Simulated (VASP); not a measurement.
OSZICAR of a VASP run on InN (zinc blende):

File OSZICAR:
```
       N       E                     dE             d eps       ncg     rms          rms(c)
DAV:   1     0.138884236807E+03    0.13888E+03   -0.99664E+03  1877   0.202E+03
DAV:   2    -0.824148790267E+00   -0.13971E+03   -0.13306E+03  2047   0.404E+02
DAV:   3    -0.132556378049E+02   -0.12431E+02   -0.12172E+02  2290   0.118E+02
DAV:   4    -0.135888260501E+02   -0.33319E+00   -0.33270E+00  2111   0.209E+01
DAV:   5    -0.136016196522E+02   -0.12794E-01   -0.12793E-01  2476   0.390E+00    0.955E+00
DAV:   6    -0.116118528715E+02    0.19898E+01   -0.71188E+00  2843   0.506E+01    0.520E+00
DAV:   7    -0.115835425555E+02    0.28310E-01   -0.52456E-01  1885   0.891E+00    0.213E+00
DAV:   8    -0.115634473943E+02    0.20095E-01   -0.91877E-02  2272   0.292E+00    0.557E-01
DAV:   9    -0.115590428299E+02    0.44046E-02   -0.78460E-03  3062   0.190E+00    0.210E-01
DAV:  10    -0.115592685965E+02   -0.22577E-03   -0.10402E-03  1982   0.347E-01    0.693E-02
DAV:  11    -0.115592685534E+02    0.43099E-07   -0.38668E-05  2796   0.905E-02    0.141E-02
DAV:  12    -0.115592682850E+02    0.26836E-06   -0.17684E-05  2227   0.480E-02    0.109E-02
DAV:  13    -0.115592674413E+02    0.84377E-06   -0.26733E-06  2787   0.301E-02    0.359E-03
DAV:  14    -0.115592673830E+02    0.58307E-07   -0.18003E-07  1581   0.422E-03
   1 F= -.11559267E+02 E0= -.11559301E+02  d E =0.100102E-03
```

Problem. Which electronic solver shows in the log?

Solution. It is blocked Davidson (ALGO = Normal, or the opening steps of other solvers). The INCAR had ALGO = Normal.

Problem. Can the final energy be trusted as converged?

Solution. The run converged. It stopped with EDIFF = 1E-7, NELM = 100 (PBEsol GGA, plane waves, VASP's PBE PAW potentials (set 64)).

The compound is InN in the zinc blende structure, a metastable form; wurtzite is the usual one. It was relaxed first.
